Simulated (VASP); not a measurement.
# NiS2 (R3m) in VASP: further runs

The runs below take NiS2 through single point, with r2SCAN.

Everything below comes from runs of VASP 6.6.1. Logs are shortened: lines on timing, memory, paths and dates and some standing lists are left out, and cuts for length are marked.

### Step 1. The cell of the first run

It takes space group R3m (No. 160, trigonal). Conventional cell: a = 3.451 Å, b = 3.451 Å, c = 14.752 Å, α = 90.00°, β = 90.00°, γ = 120.00°. Within 3.0 Å of Ni (site symmetry 3m) lie 6 S at 2.27 Å. Within 2.9 Å of S (site symmetry 3m) lie 1 S at 2.18 Å and 3 Ni at 2.27 Å. S (site symmetry 3m) has 1 S at 2.18 Å and 3 Ni at 2.27 Å within 2.9 Å.

### Step 2. Single point, r2SCAN

POSCAR

```
NiS2
1.0
    1.7255316935      0.9962361877      4.9172994827
   -1.7255316935      0.9962361877      4.9172994827
    0.0000000000     -1.9924723755      4.9172994827
Ni S
1 2
Direct
   -0.0000314065     -0.0000314065     -0.0000314065
    0.4072587170      0.4072587170      0.4072587170
    0.2594393562      0.2594393562      0.2594393562
```

INCAR.step1

```
PREC     = Accurate       # precision mode
ENCUT    = 520            # plane-wave cutoff, eV
ISMEAR   = -1             # smearing method
SIGMA    = 0.02           # smearing width, eV
LREAL    = False          # projectors in reciprocal space
LASPH    = True           # aspherical terms in the spheres
NELM     = 100            # most SCF steps
NBANDS   = 18             # bands
GGA      = PE             # functional
ALGO     = Normal         # electronic algorithm
EDIFF    = 1E-4           # SCF threshold, eV
LWAVE    = True           # write WAVECAR
LCHARG   = False          # write CHGCAR
```

INCAR.step2

```
PREC     = Accurate       # precision mode
ENCUT    = 520            # plane-wave cutoff, eV
EDIFF    = 1E-7           # SCF threshold, eV
ISMEAR   = -1             # smearing method
SIGMA    = 0.02           # smearing width, eV
LREAL    = False          # projectors in reciprocal space
LASPH    = True           # aspherical terms in the spheres
NELM     = 100            # most SCF steps
ALGO     = Normal         # electronic algorithm
ISIF     = 2              # what is computed and relaxed
LWAVE    = False          # write WAVECAR
LCHARG   = False          # write CHGCAR
METAGGA  = R2SCAN         # meta-GGA
LMIXTAU  = True         
NBANDS   = 18             # bands
ISTART   = 1
```

KPOINTS

```
Automatic mesh
0
Gamma
  6 6 6
```

Potentials or basis: VASP PAW PBE potentials, release 64 (Ni, S).

Started as:

```sh
cat potpaw_PBE.64/Ni/POTCAR potpaw_PBE.64/S/POTCAR > POTCAR
cp INCAR.step1 INCAR
mpirun -np 1 vasp_std > vasp.out
cp INCAR.step2 INCAR
mpirun -np 1 vasp_std > vasp.out
```

OUTCAR:

```text
PREC = Accurate
   ENCUT = 520
   EDIFF = 1E-7
   ISMEAR = -1
   LREAL = False
   LASPH = True
   NELM = 100
   ISIF = 2
   METAGGA = R2SCAN
   ISTART = 1

 ion  position               nearest neighbor table
   1  1.000  1.000  1.000-   3 2.27   3 2.27   3 2.27   2 2.27   2 2.27   2 2.27
   2  0.407  0.407  0.407-   3 2.18   1 2.27   1 2.27   1 2.27
   3  0.259  0.259  0.259-   2 2.18   1 2.27   1 2.27   1 2.27

  LATTYP: Found a trigonal (rhomboedric) cell.
 ALAT       =     5.3056366601
 COS(alpha) =     0.7884559250

  Lattice vectors:

 A1 = (   1.7255316935,   0.9962361877,   4.9172994827)
 A2 = (  -1.7255316935,   0.9962361877,   4.9172994827)
 A3 = (   0.0000000000,  -1.9924723755,   4.9172994827)

Analysis of symmetry for initial positions (statically):
=====================================================================
 Subroutine PRICEL returns:
 Original cell was already a primitive cell.

 Routine SETGRP: Setting up the symmetry group for a
 trigonal (rhombohedral) supercell.

 Subroutine GETGRP returns: Found  6 space group operations
 (whereof  6 operations were pure point group operations)
 out of a pool of 12 trial point group operations.

The static configuration has the point symmetry C_3v.

Analysis of symmetry for dynamics (positions and initial velocities):
=====================================================================
 Subroutine PRICEL returns:
 Original cell was already a primitive cell.

 Routine SETGRP: Setting up the symmetry group for a
 trigonal (rhombohedral) supercell.

 Subroutine GETGRP returns: Found  6 space group operations
 (whereof  6 operations were pure point group operations)
 out of a pool of 12 trial point group operations.

The dynamic configuration has the point symmetry C_3v.

 Subroutine INISYM returns: Found  6 space group operations
 (whereof  6 operations are pure point group operations),
 and found     1 'primitive' translations

----------------------------------------------------------------------------------------

                                     Primitive cell

  volume of cell :      50.7181

  direct lattice vectors                    reciprocal lattice vectors
     1.725531694  0.996236188  4.917299483     0.289765759  0.167296339  0.067787885
    -1.725531694  0.996236188  4.917299483    -0.289765759  0.167296339  0.067787885
     0.000000000 -1.992472376  4.917299483     0.000000000 -0.334592677  0.067787885

  length of vectors
     5.305636660  5.305636660  5.305636660     0.341390476  0.341390476  0.341390476

  position of ions in fractional coordinates (direct lattice)
     0.999968594  0.999968594  0.999968594
     0.407258717  0.407258717  0.407258717
     0.259439356  0.259439356  0.259439356

  ion indices of the primitive-cell ions
   primitive index   ion index
                 1           1
                 2           2
                 3           3

----------------------------------------------------------------------------------------

 KPOINTS: Automatic mesh

Automatic generation of k-mesh.
 Grid dimensions read from file:
 generate k-points for:    6    6    6

 Generating k-lattice:

  Cartesian coordinates                     Fractional coordinates (reciprocal lattice)
     0.048294293  0.027882723  0.011297981     0.166666667  0.000000000  0.000000000
    -0.048294293  0.027882723  0.011297981     0.000000000  0.166666667  0.000000000
     0.000000000 -0.055765446  0.011297981     0.000000000  0.000000000  0.166666667

  Length of vectors
     0.056898413  0.056898413  0.056898413

  Shift w.r.t. Gamma in fractional coordinates (k-lattice)
     0.000000000  0.000000000  0.000000000

 Subroutine IBZKPT returns following result:
 ===========================================

 Found     32 irreducible k-points:

 Following reciprocal coordinates:
            Coordinates               Weight
  0.000000  0.000000  0.000000      1.000000
  0.166667  0.000000  0.000000      6.000000
  0.333333 -0.000000  0.000000      6.000000
  0.500000 -0.000000  0.000000      3.000000
  0.166667  0.166667  0.000000      6.000000
  0.333333  0.166667  0.000000     12.000000
[... 16 lines left out ...]
  0.500000  0.500000  0.166667      6.000000
 -0.333333  0.500000  0.166667     12.000000
 [... further k-points ...]
   k-points           NKPTS =     32   k-points in BZ     NKDIM =     32   number of bands    NBANDS=     18
   number of dos      NEDOS =    301   number of ions     NIONS =      3
   total plane-waves  NPLWV =  64000
   dimension x,y,z NGX =    40 NGY =   40 NGZ =   40
   dimension x,y,z NGXF=    80 NGYF=   80 NGZF=   80
   ions per type =               1   2
   NGX,Y,Z   is equivalent  to a cutoff of  12.53, 12.53, 12.53 a.u.
   NGXF,Y,Z  is equivalent  to a cutoff of  25.07, 25.07, 25.07 a.u.
 SYSTEM =  unknown system
   PREC   = accura    normal or accurate (medium, high low for compatibility)
   ISTART =      1    job   : 0-new  1-cont  2-samecut
[... 22 lines left out ...]
   ISMEAR =    -1;   SIGMA  =   0.02  broadening in eV -4-tet -1-fermi 0-gaus
   EFERMI_NEDOS =   21; number of points for ismear=-14 and -15
   IALGO  =     38    algorithm
   IMIX   =      4    mixing-type and parameters
     AMIX     =   0.40;   BMIX     =  1.00
     AMIX_MAG =   1.60;   BMIX_MAG =  1.00
  volume/ion in A,a.u.               =      16.91       114.09
  Fermi-wavevector in a.u.,A,eV,Ry     =   1.239257  2.341856 20.895251  1.535758
  Thomas-Fermi vector in A             =   2.373748
   LORBIT       =      0    0 simple, 1 ext, 2 COOP (PROOUT), +10 PAW based schemes
   METAGGA = R2SCAN    functional components
   LHFCALC =     F    Hartree Fock is set to
   AEXX    =    0.0000 exact exchange contribution
   IVDW    =     0    specifies the selected vdW correction
   LEPSILON=     F    determine dielectric tensor
   LRPA    =     F    only Hartree local field effects (RPA)
 non-spin polarized calculation
  energy-cutoff  :      520.00
  volume of cell :       50.72
 maximum number of plane-waves:      1387
   NGX = 19   NGY = 19   NGZ = 19

 number of electron      21.9999997 magnetization

 Free energy of the ion-electron system (eV)
  ---------------------------------------------------
  ext. energy  EPLUGINS =         0.00000000
  ---------------------------------------------------
  free energy    TOTEN  =       -28.38590946 eV

  energy without entropy =      -28.38335610  energy(sigma->0) =      -28.38463278

 E-fermi :   6.5769     XC(G=0): -10.9586

 val. band max:        6.5714319079   @ k =   0.1667   0.1667   0.1667
 cond. band min:       6.5903755247   @ k =  -0.3333   0.3333   0.0000
 fundamental gap:      0.0189436168
 Fermi energy:         6.5769443910

 k-point     1 :       0.0000    0.0000    0.0000
  band No.  band energies     occupation
      1     -11.3764      2.00000
      2      -6.5322      2.00000
      3      -1.4938      2.00000
      4       1.0841      2.00000
      5       1.0841      2.00000
      6       2.9131      2.00000
[... 10 lines left out ...]
     17      14.8121      0.00000
     18      16.1837      0.00000

 k-point     2 :       0.1667    0.0000    0.0000
  band No.  band energies     occupation
      1     -11.1418      2.00000
      2      -6.4257      2.00000
      3      -1.2387      2.00000
      4       0.5439      2.00000
      5       1.2021      2.00000
      6       2.6710      2.00000
[... 10 lines left out ...]
     17      14.7305      0.00000
     18      15.7942      0.00000

 k-point     3 :       0.3333   -0.0000    0.0000
  band No.  band energies     occupation
      1     -10.6092      2.00000
      2      -6.1876      2.00000
      3      -1.1208      2.00000
      4      -0.1441      2.00000
      5       1.4818      2.00000
      6       2.1586      2.00000
[... 10 lines left out ...]
     17      16.1374      0.00000
     18      16.6920      0.00000

 k-point     4 :       0.5000   -0.0000    0.0000
  band No.  band energies     occupation
      1     -10.2997      2.00000
      2      -6.0551      2.00000
      3      -1.5488      2.00000
      4      -0.0704      2.00000
      5       1.6566      2.00000
      6       1.8876      2.00000
[... 375 lines left out ...]
      4       0.4405      2.00000
      5       0.9043      2.00000
      6       1.3592      2.00000
[... 10 lines left out ...]
     17      15.1914      0.00000
     18      16.6552      0.00000

 k-point    23 :       0.5000    0.5000    0.1667
  band No.  band energies     occupation
      1     -10.4676      2.00000
      2      -6.7328      2.00000
      3      -0.7937      2.00000
      4       0.7223      2.00000
      5       1.3112      2.00000
      6       1.9750      2.00000
[... 10 lines left out ...]
     17      14.9671      0.00000
     18      15.7616      0.00000

 k-point    24 :      -0.3333    0.5000    0.1667
  band No.  band energies     occupation
      1     -10.2151      2.00000
      2      -6.4131      2.00000
      3      -1.0344      2.00000
      4       0.7352      2.00000
      5       0.8441      2.00000
      6       1.4992      2.00000
[... 10 lines left out ...]
     17      15.5034      0.00000
     18      15.8743      0.00000

 [... further k-points ...]
[... 5 lines left out ...]
  --------------------------------------------------------------------------------------
  -------------------------------------------------------------------------------------
  Total        0.3099608      0.3099608      0.0308133      0.0000000     -0.0000000      0.0000000
  in kB        9.7916116      9.7916116      0.9733873      0.0000000     -0.0000000      0.0000000
  external PRESSURE =       6.8522035 kB  Pullay stress =       0.0000000 kB

 VOLUME and BASIS-vectors are now :
 -----------------------------------------------------------------------------
  energy-cutoff  :      520.00
  volume of cell :       50.72
      direct lattice vectors                 reciprocal lattice vectors
     1.725531694  0.996236188  4.917299483     0.289765759  0.167296339  0.067787885
    -1.725531694  0.996236188  4.917299483    -0.289765759  0.167296339  0.067787885
     0.000000000 -1.992472376  4.917299483     0.000000000 -0.334592677  0.067787885

 POSITION                                       TOTAL-FORCE (eV/Angst)
 -----------------------------------------------------------------------------------
      0.00000     -0.00000     14.75144         0.000000     -0.000000      0.004130
      0.00000     -0.00000      6.00784         0.000000      0.000000     -0.191766
      0.00000     -0.00000      3.82722         0.000000     -0.000000      0.187636
 -----------------------------------------------------------------------------------
    total drift:                               -0.000000     -0.000000      0.000061

  FREE ENERGIE OF THE ION-ELECTRON SYSTEM (eV)
  ---------------------------------------------------
  free  energy   TOTEN  =       -28.3859094640 eV

  energy  without entropy=      -28.3833561012  energy(sigma->0) =      -28.38463278
```

Run time: 2 min. Hardware: 1 thread of Intel Xeon Platinum 8488C (Sapphire Rapids), shared host; peak memory 0.26 GiB.

Results:

| Item | Value |
| --- | --- |
| Free energy | -28.3859 eV |
| Pressure | 0.7 GPa |
| Largest force | 0.192 eV/Å |
| Band gap on the k mesh | zero (bands 11 and 12 overlap by 0.27 eV) |

Forces on the atoms (eV/Å):
```
Ni   0.000  0.000  0.004
S    0.000  0.000 -0.192
S    0.000  0.000  0.188
```

Levels at points of the mesh, in eV from the Fermi level:
```
           k point  band 9  band 10  band 11  band 12  band 13  band 14
(0.00, 0.00, 0.00)    0.05     0.05     0.14     0.14     2.15     3.26
(0.50, 0.00, 0.00)   -2.19    -1.84    -1.77     0.43     2.07     4.50
(0.50, 0.50, 0.00)   -2.23    -2.09    -1.86     1.02     1.43     3.99
(0.50, 0.50, 0.50)   -0.86    -0.08    -0.08     0.40     0.40     2.92
```

Caveat: the PAW data sets were made with another functional, which shifts forces and pressure a little; the run has no spin polarisation. Spin polarisation is off, so any magnetic state and its effect on volume and gap are missing.

### Step 3. Single point, r2SCAN

POSCAR is that of step 2.

INCAR.step1

```
SYSTEM = NiS2
ALGO = Normal ; EDIFF = 1E-4
ENCUT = 520 ; GGA = PE
ISMEAR = -1 ; ISYM = 0
LASPH = .True. ; LCHARG = .False.
LREAL = .False. ; LWAVE = .True.
NBANDS = 18 ; NELM = 100
PREC = Accurate ; SIGMA = 0.02
```

INCAR.step2

```
SYSTEM = NiS2
ALGO = Normal ; EDIFF = 1E-6
ENCUT = 520 ; ISIF = 2
ISMEAR = -1 ; ISTART = 1
ISYM = 0 ; LASPH = .True.
LCHARG = .True. ; LELF = .True.
LMIXTAU = .True. ; LREAL = .False.
LVHAR = .True. ; LWAVE = .False.
METAGGA = R2SCAN ; NBANDS = 18
NELM = 100 ; PREC = Accurate
SIGMA = 0.02
```

KPOINTS

```
k-points
0
Gamma
  6 6 6
  0 0 0
```

Potentials or basis: VASP PAW PBE potentials, release 64 (Ni, S).

Started as:

```sh
cat potpaw_PBE.64/Ni/POTCAR potpaw_PBE.64/S/POTCAR > POTCAR
cp INCAR.step1 INCAR
mpirun -np 1 vasp_std > vasp.out
cp INCAR.step2 INCAR
mpirun -np 1 vasp_std > vasp.out
```

It took 6.2 min on 1 thread of Intel Xeon Platinum 8488C (Sapphire Rapids), shared host; peak memory 0.31 GiB.

It converged, with:

* Free energy: -28.3859 eV
* Pressure: 0.7 GPa
* Largest force: 0.192 eV/Å
* Band gap on the k mesh: zero (bands 11 and 12 overlap by 0.27 eV)

Forces on the atoms (eV/Å):
```
Ni   0.000  0.000  0.004
S    0.000  0.000 -0.192
S    0.000  0.000  0.188
```

Stress tensor (GPa, compression positive):
```
0.99 0.00 0.00
0.00 0.99 0.00
0.00 0.00 0.11
```

Levels at points of the mesh, in eV from the Fermi level:
| k point | band 8 | band 9 | band 10 | band 11 | band 12 | band 13 | band 14 | band 15 |
| --- | --- | --- | --- | --- | --- | --- | --- | --- |
| (0.00, 0.00, 0.00) | -2.22 | 0.05 | 0.05 | 0.14 | 0.14 | 2.15 | 3.26 | 7.07 |
| (0.50, 0.00, 0.00) | -2.86 | -2.19 | -1.84 | -1.77 | 0.43 | 2.07 | 4.50 | 5.11 |
| (0.00, 0.50, 0.00) | -2.86 | -2.19 | -1.84 | -1.77 | 0.43 | 2.07 | 4.50 | 5.11 |
| (0.00, 0.00, 0.50) | -2.86 | -2.19 | -1.84 | -1.77 | 0.43 | 2.07 | 4.50 | 5.11 |
| (0.50, 0.50, 0.00) | -2.86 | -2.23 | -2.09 | -1.86 | 1.02 | 1.43 | 3.99 | 7.22 |
| (0.50, 0.00, 0.50) | -2.86 | -2.23 | -2.09 | -1.86 | 1.02 | 1.43 | 3.99 | 7.22 |
| (0.00, 0.50, 0.50) | -2.86 | -2.23 | -2.09 | -1.86 | 1.02 | 1.43 | 3.99 | 7.22 |
| (0.50, 0.50, 0.50) | -1.90 | -0.86 | -0.08 | -0.08 | 0.40 | 0.40 | 2.92 | 6.81 |

Caveat: the PAW data sets were made with another functional, which shifts forces and pressure a little; the run has no spin polarisation. Spin polarisation is off, so any magnetic state and its effect on volume and gap are missing.

### Step 4. Single point, r2SCAN

POSCAR is that of step 3.

INCAR.step1

```
SYSTEM = NiS2
PREC = Accurate
ENCUT = 520
ISMEAR = 1
SIGMA = 0.001
LREAL = .False.
LASPH = .True.
NELM = 100
NBANDS = 18
GGA = PE
ALGO = Normal
EDIFF = 1E-4
LWAVE = .True.
LCHARG = .False.
```

INCAR.step2

```
SYSTEM = NiS2
PREC = Accurate
ENCUT = 520
EDIFF = 1E-6
ISMEAR = 1
SIGMA = 0.001
LREAL = .False.
LASPH = .True.
NELM = 100
ALGO = Normal
ISIF = 2
LWAVE = .False.
LCHARG = .False.
METAGGA = R2SCAN
LMIXTAU = .True.
NBANDS = 18
ISTART = 1
```

KPOINTS

```
regular mesh
0
Gamma
  6 6 6
  0 0 0
```

Started as:

```sh
cat potpaw_PBE.64/Ni/POTCAR potpaw_PBE.64/S/POTCAR > POTCAR
cp INCAR.step1 INCAR
mpirun -np 1 vasp_std > vasp.out
cp INCAR.step2 INCAR
mpirun -np 1 vasp_std > vasp.out
```

Run time: 2.2 min. Hardware: 1 thread of Intel Xeon Platinum 8488C (Sapphire Rapids), shared host; peak memory 0.26 GiB.

Results (log left out):

```
Free energy            : -28.3845 eV
Pressure               : 0.7 GPa
Largest force          : 0.207 eV/Å
Band gap on the k mesh : zero (bands 11 and 12 overlap by 0.27 eV)
```

Forces on the atoms (eV/Å):
```
Ni   0.000  0.000  0.003
S    0.000  0.000 -0.207
S    0.000  0.000  0.204
```

Stress tensor (GPa, compression positive):
```
 1.12  0.00  0.00
 0.00  1.12  0.00
 0.00  0.00 -0.05
```

Levels at points of the mesh, in eV from the Fermi level:
```
           k point  band 7  band 8  band 9  band 10  band 11  band 12  band 13  band 14  band 15  band 16
(0.00, 0.00, 0.00)   -3.68   -2.24    0.04     0.04     0.13     0.13     2.14     3.24     7.06     7.06
(0.50, 0.00, 0.00)   -4.52   -2.88   -2.20    -1.85    -1.77     0.41     2.06     4.49     5.09     7.08
(0.50, 0.50, 0.00)   -4.31   -2.88   -2.23    -2.10    -1.87     1.01     1.42     3.98     7.21     7.83
(0.50, 0.50, 0.50)   -3.61   -1.92   -0.87    -0.08    -0.08     0.39     0.39     2.91     6.80     6.80
```

Caveat: the PAW data sets were made with another functional, which shifts forces and pressure a little; the run has no spin polarisation.

### Step 5. Single point, r2SCAN

POSCAR is that of step 4.

INCAR.step1

```
PREC = Accurate
ENCUT = 520
ISMEAR = -1
SIGMA = 0.02
LREAL = F
LASPH = T
NELM = 100
NBANDS = 18
GGA = PE
ALGO = Normal
EDIFF = 1E-4
LWAVE = T
LCHARG = F
```

INCAR.step2

```
PREC = Accurate
ENCUT = 520
EDIFF = 1E-6
ISMEAR = -1
SIGMA = 0.02
LREAL = F
LASPH = T
NELM = 100
ALGO = Normal
ISIF = 2
LWAVE = F
LCHARG = F
METAGGA = R2SCAN
LMIXTAU = T
NBANDS = 18
ISTART = 1
```

KPOINTS

```
regular mesh
0
Gamma
  6 6 6
```

Started as:

```sh
cat potpaw_PBE.64/Ni/POTCAR potpaw_PBE.64/S/POTCAR > POTCAR
cp INCAR.step1 INCAR
mpirun -np 1 vasp_std > vasp.out
cp INCAR.step2 INCAR
mpirun -np 1 vasp_std > vasp.out
```

Run time: 2.3 min. Hardware: 1 thread of Intel Xeon Platinum 8488C (Sapphire Rapids), shared host; peak memory 0.26 GiB.

The run converged. Its results:

```
Free energy            : -28.3859 eV
Pressure               : 0.7 GPa
Largest force          : 0.192 eV/Å
Band gap on the k mesh : zero (bands 11 and 12 overlap by 0.27 eV)
```

Forces in eV/Å, atoms in the order of the input:
```
Ni   0.000  0.000  0.004
S    0.000  0.000 -0.192
S    0.000  0.000  0.188
```

Stress tensor (GPa, compression positive):
```
0.99 0.00 0.00
0.00 0.99 0.00
0.00 0.00 0.11
```

Levels at points of the mesh, in eV from the Fermi level:
| k point | band 7 | band 8 | band 9 | band 10 | band 11 | band 12 | band 13 | band 14 | band 15 | band 16 |
| --- | --- | --- | --- | --- | --- | --- | --- | --- | --- | --- |
| (0.00, 0.00, 0.00) | -3.66 | -2.22 | 0.05 | 0.05 | 0.14 | 0.14 | 2.15 | 3.26 | 7.07 | 7.07 |
| (0.50, 0.00, 0.00) | -4.51 | -2.86 | -2.19 | -1.84 | -1.77 | 0.43 | 2.07 | 4.50 | 5.11 | 7.09 |
| (0.50, 0.50, 0.00) | -4.30 | -2.86 | -2.23 | -2.09 | -1.86 | 1.02 | 1.43 | 3.99 | 7.22 | 7.84 |
| (0.50, 0.50, 0.50) | -3.60 | -1.90 | -0.86 | -0.08 | -0.08 | 0.40 | 0.40 | 2.92 | 6.81 | 6.81 |

Caveat: the PAW data sets were made with another functional, which shifts forces and pressure a little; the run has no spin polarisation.
